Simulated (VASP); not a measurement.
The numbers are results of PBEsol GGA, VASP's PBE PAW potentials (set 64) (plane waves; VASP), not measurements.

VASP input:

File POSCAR:
```
PtS
1
    3.4751849262     0.0000000000     0.0000000000
   -0.0000000000     3.4751849262     0.0000000000
    0.0000000000     0.0000000000     6.0660972352
Pt S
2 2
Direct
  0.5000000000   0.0000000000   0.5000000000
  0.0000000000   0.5000000000   0.0000000000
  0.0000000000   0.0000000000   0.7500000000
  0.0000000000   0.0000000000   0.2500000000
```

### INCAR
```
ALGO  =  Normal   ! blocked Davidson
GGA  =  PS
SYSTEM  =  PtS
ISIF  =  2   ! forces and stress, cell fixed
NELM  =  100   ! most electronic steps
LASPH  =  .TRUE.
PREC  =  Accurate
LORBIT  =  11
LCHARG  =  .TRUE.
LREAL  =  .FALSE.
LMAXMIX  =  6
NEDOS  =  601   ! DOS grid
EDIFF  =  1E-7   ! SCF stop (eV)
LWAVE  =  .FALSE.
ENCUT  =  400   ! plane-wave cut-off (eV)
LEFG  =  .TRUE.
ISMEAR  =  -5   ! tetrahedra, Bloechl
```

KPOINTS:
```
Automatic mesh
0
Gamma
7 7 4
0 0 0
```

POTCAR, in this order: Pt S (PBE.64 set). Program: vasp_std.

### Question
Predict the energy per atom (σ→0).

### Answer

```yaml
energy per atom (σ→0): -6.121 eV/atom
```

OSZICAR:
```
...
DAV:   9    -0.244832216276E+02    0.11419E-02   -0.51233E-03  1380   0.569E-01    0.286E-01
DAV:  10    -0.244832564277E+02   -0.34800E-04   -0.10092E-03  1416   0.209E-01    0.589E-02
DAV:  11    -0.244832386282E+02    0.17799E-04   -0.40130E-05  1372   0.397E-02    0.322E-02
DAV:  12    -0.244832346446E+02    0.39836E-05   -0.30420E-05  1388   0.339E-02    0.870E-03
DAV:  13    -0.244832342102E+02    0.43436E-06   -0.15197E-06  1356   0.978E-03    0.287E-03
DAV:  14    -0.244832343423E+02   -0.13203E-06   -0.13968E-07   844   0.325E-03    0.136E-03
DAV:  15    -0.244832343453E+02   -0.30741E-08   -0.14020E-08   712   0.980E-04
   1 F= -.24483234E+02 E0= -.24483234E+02  d E =0.000000E+00
```

The structure comes from a computed database's PtS entry (P4_2/mmc). It was relaxed first.
